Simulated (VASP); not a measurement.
Calculation: PW91 GGA, VASP's PBE PAW potentials (set 64) (plane waves; VASP).

Input for VASP

**INCAR**
```
SYSTEM = CsSnI3
PREC = Accurate; ENCUT = 520; LREAL = .FALSE.
LASPH = .TRUE.
EDIFF = 1E-7; NELM = 100; ALGO = Normal
LMAXMIX = 4
ISMEAR = -5
GGA = 91
ISIF = 2
LWAVE = .FALSE.; LCHARG = .TRUE.; LORBIT = 11
NEDOS = 601
LEFG = .TRUE.
```

**POSCAR**
```
CsSnI3
1
    6.2376683117     0.0000000000     0.0000000000
    0.0000000000     6.2376683117     0.0000000000
    0.0000000000     0.0000000000     6.2376683117
Cs Sn I
1 1 3
Direct
  0.0000000000   0.0000000000   0.0000000000
  0.5000000000   0.5000000000   0.5000000000
  0.5000000000   0.0000000000   0.5000000000
  0.0000000000   0.5000000000   0.5000000000
  0.5000000000   0.5000000000   0.0000000000
```

File KPOINTS:
```
Automatic mesh
0
Gamma
  4 4 4
```

POTCAR, in this order: Cs_sv Sn_d I (PBE.64 set). Program: vasp_std.

Output of the run:

**OSZICAR**
```
       N       E                     dE             d eps       ncg     rms          rms(c)
DAV:   1     0.346334326531E+03    0.34633E+03   -0.18211E+04   520   0.152E+03
DAV:   2     0.265005166430E+02   -0.31983E+03   -0.31271E+03   630   0.302E+02
DAV:   3    -0.128256104076E+02   -0.39326E+02   -0.39181E+02   588   0.119E+02
DAV:   4    -0.143181861138E+02   -0.14926E+01   -0.14866E+01   660   0.278E+01
DAV:   5    -0.143666128137E+02   -0.48427E-01   -0.48400E-01   796   0.458E+00    0.401E+00
DAV:   6    -0.141046904575E+02    0.26192E+00   -0.47125E-01   662   0.404E+00    0.270E+00
DAV:   7    -0.140806889878E+02    0.24001E-01   -0.31819E-01   640   0.258E+00    0.971E-01
DAV:   8    -0.140851763761E+02   -0.44874E-02   -0.44992E-02   604   0.151E+00    0.282E-01
DAV:   9    -0.140852553379E+02   -0.78962E-04   -0.21512E-03   686   0.354E-01    0.151E-01
DAV:  10    -0.140856082032E+02   -0.35287E-03   -0.11984E-03   622   0.226E-01    0.606E-02
DAV:  11    -0.140856805235E+02   -0.72320E-04   -0.41707E-04   588   0.146E-01    0.152E-02
DAV:  12    -0.140856859591E+02   -0.54356E-05   -0.37758E-05   616   0.390E-02    0.173E-02
DAV:  13    -0.140856856919E+02    0.26721E-06   -0.26437E-06   660   0.979E-03    0.486E-03
DAV:  14    -0.140856855028E+02    0.18910E-06   -0.93441E-07   662   0.736E-03    0.114E-03
DAV:  15    -0.140856854621E+02    0.40761E-07   -0.22774E-07   494   0.335E-03
   1 F= -.14085685E+02 E0= -.14085685E+02  d E =0.000000E+00
```

### OUTCAR
```
------------------------ aborting loop because EDIFF is reached ----------------------------------------
  FORCE on cell =-STRESS in cart. coord.  units (eV):
  Direction    XX          YY          ZZ          XY          YZ          ZX
  --------------------------------------------------------------------------------------
  Total        0.7602640      0.7602640      0.7602640      0.0000000     -0.0000000      0.0000000
  in kB        5.0188960      5.0188960      5.0188960      0.0000000     -0.0000000      0.0000000
  external PRESSURE =       5.0188960 kB  Pullay stress =       0.0000000 kB
  volume of cell :      242.70
      direct lattice vectors                 reciprocal lattice vectors
     6.237668312  0.000000000  0.000000000     0.160316315  0.000000000  0.000000000
     0.000000000  6.237668312  0.000000000     0.000000000  0.160316315  0.000000000
     0.000000000  0.000000000  6.237668312     0.000000000  0.000000000  0.160316315
 POSITION                                       TOTAL-FORCE (eV/Angst)
 -----------------------------------------------------------------------------------
      0.00000      0.00000      0.00000         0.000000      0.000000      0.000000
      3.11883      3.11883      3.11883         0.000000      0.000000      0.000000
      3.11883      0.00000      3.11883         0.000000      0.000000      0.000000
      0.00000      3.11883      3.11883         0.000000      0.000000      0.000000
      3.11883      3.11883      0.00000         0.000000      0.000000      0.000000
 -----------------------------------------------------------------------------------
    total drift:                                0.000000     -0.000000     -0.000000
  FREE ENERGIE OF THE ION-ELECTRON SYSTEM (eV)
  ---------------------------------------------------
  free  energy   TOTEN  =       -14.0856854621 eV

  energy  without entropy=      -14.0856854621  energy(sigma->0) =      -14.08568546

 total charge

# of ion       s       p       d       tot
------------------------------------------
    1        1.873   4.704   0.011   6.588
    2        1.422   0.612   9.992  12.026
    3        1.513   2.792   0.010   4.314
    4        1.513   2.792   0.010   4.314
    5        1.513   2.792   0.010   4.314
--------------------------------------------------
tot          7.832  13.691  10.034  31.557

 Electric field gradients after diagonalization (V/A^2)
 (convention: |V_zz| > |V_xx| > |V_yy|)
----------------------------------------------------------------------
 ion       V_xx      V_yy      V_zz     asymmetry (V_yy - V_xx)/ V_zz
----------------------------------------------------------------------
   1      -0.000     0.000    -0.000      -1.034
   2      -0.000     0.000    -0.000      -1.473
   3    -183.138  -183.138   366.276       0.000
   4    -183.138  -183.138   366.276       0.000
   5    -183.138  -183.138   366.276       0.000
```
(Selected blocks of OUTCAR.)

The compound is CsSnI3 in the cubic perovskite structure, the ideal cubic form; the compound distorts at low or room temperature. The cell isn't at its equilibrium volume for this level: a pressure of about 5 kB remains, so it would expand if relaxed. The forces on the atoms vanish by symmetry.
